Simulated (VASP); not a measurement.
A VASP calculation is set up with these files.

File KPOINTS:
```
k-points along high-symmetry lines
6
Line-mode
Reciprocal
  0.000000   0.000000   0.000000 ! GAMMA
  0.500000   0.000000   0.500000 ! X

  0.500000   0.000000   0.500000 ! X
  0.625000   0.250000   0.625000 ! U

  0.375000   0.375000   0.750000 ! K
  0.000000   0.000000   0.000000 ! GAMMA

  0.000000   0.000000   0.000000 ! GAMMA
  0.500000   0.500000   0.500000 ! L

  0.500000   0.500000   0.500000 ! L
  0.500000   0.250000   0.750000 ! W

  0.500000   0.250000   0.750000 ! W
  0.500000   0.000000   0.500000 ! X
```

INCAR:
```
SYSTEM = Yb
PREC = Accurate
ENCUT = 400
EDIFF = 1E-6
NELM = 100
ALGO = Normal
LREAL = .FALSE.
LASPH = .TRUE.
ISMEAR = 1
SIGMA = 0.1
GGA = PE
LMAXMIX = 6
LWAVE = .FALSE.
LCHARG = .FALSE.
ISIF = 2
```

**POSCAR**
```
Yb
1
    0.0000000000     2.7400000000     2.7400000000
    2.7400000000     0.0000000000     2.7400000000
    2.7400000000     2.7400000000     0.0000000000
Yb
1
Direct
  0.0000000000   0.0000000000   0.0000000000
```

POTCAR, in this order: Yb_2 (PBE.64 set). Program: vasp_std.

Output

standard output:
```
 POSCAR found type information on POSCAR Yb
 POSCAR found :  1 types and       1 ions
 Reading from existing POTCAR
 Reading from existing POTCAR
 LDA part: xc-table for (Slater+PW92), standard interpolation
 POSCAR, INCAR and KPOINTS ok, starting setup
 WAVECAR not read
 entering main loop
       N       E                     dE             d eps       ncg     rms          rms(c)
DAV:   1     0.172185066029E+01    0.17219E+01   -0.39060E+03   656   0.694E+02
DAV:   2    -0.163497868987E+01   -0.33568E+01   -0.33361E+01   672   0.418E+01
DAV:   3    -0.166179591491E+01   -0.26817E-01   -0.26628E-01   864   0.415E+00
DAV:   4    -0.166185919961E+01   -0.63285E-04   -0.63282E-04   776   0.147E-01
DAV:   5    -0.166185922721E+01   -0.27606E-07   -0.27493E-07   800   0.368E-03    0.409E+00
DAV:   6    -0.167402350355E+01   -0.12164E-01   -0.10555E-03   760   0.314E-01    0.242E+00
DAV:   7    -0.167878007224E+01   -0.47566E-02   -0.29413E-03   728   0.529E-01    0.186E-01
DAV:   8    -0.167878578881E+01   -0.57166E-05   -0.19389E-04   712   0.123E-01    0.173E-02
DAV:   9    -0.167878773976E+01   -0.19510E-05   -0.79587E-06   728   0.266E-02    0.758E-03
DAV:  10    -0.167878591553E+01    0.18242E-05   -0.72390E-06   624   0.197E-02    0.260E-03
DAV:  11    -0.167878600381E+01   -0.88283E-07   -0.14829E-07   384   0.343E-03
   1 F= -.16787860E+01 E0= -.16775883E+01  d E =-.359302E-02
```

### OUTCAR
```
------------------------ aborting loop because EDIFF is reached ----------------------------------------
  FORCE on cell =-STRESS in cart. coord.  units (eV):
  Direction    XX          YY          ZZ          XY          YZ          ZX
  --------------------------------------------------------------------------------------
  Total       -1.2312527     -1.2312527     -1.2312527      0.0000000      0.0000000     -0.0000000
  in kB      -47.9486188    -47.9486188    -47.9486188      0.0000000      0.0000000     -0.0000000
  external PRESSURE =     -47.9486188 kB  Pullay stress =       0.0000000 kB
  volume of cell :       41.14
      direct lattice vectors                 reciprocal lattice vectors
     0.000000000  2.740000000  2.740000000    -0.182481752  0.182481752  0.182481752
     2.740000000  0.000000000  2.740000000     0.182481752 -0.182481752  0.182481752
     2.740000000  2.740000000  0.000000000     0.182481752  0.182481752 -0.182481752
 POSITION                                       TOTAL-FORCE (eV/Angst)
 -----------------------------------------------------------------------------------
      0.00000      0.00000      0.00000         0.000000     -0.000000      0.000000
 -----------------------------------------------------------------------------------
    total drift:                               -0.000000     -0.000000     -0.000000
  FREE ENERGIE OF THE ION-ELECTRON SYSTEM (eV)
  ---------------------------------------------------
  free  energy   TOTEN  =        -1.6787860038 eV

  energy  without entropy=       -1.6751929825  energy(sigma->0) =       -1.67758833
```
(Selected blocks of OUTCAR.)

The run ends quietly. Is anything wrong with it?

The cause: a line-mode KPOINTS file was used for a self-consistent run. The run ends without an error. Against the sound run, the energy per atom (σ→0) falls by 0.215 eV/atom; the pressure drops by 4.38 GPa. To mend it, correct KPOINTS.
KPOINTS:
```
Automatic mesh
0
Gamma
9 9 9
0 0 0
```
The mended run (PBE GGA, plane waves, VASP's PBE PAW potentials (set 64)) converges, and its OSZICAR ends with
```
   1 F= -.14621457E+01 E0= -.14627725E+01  d E =0.188035E-02
```

The crystal is elemental Yb in the fcc structure. The cell was not relaxed at this level. The 4f electrons are frozen in the core of the lanthanide potential, so the 4f levels are missing from the bands. In divalent Yb this shell is full and carries no moment.
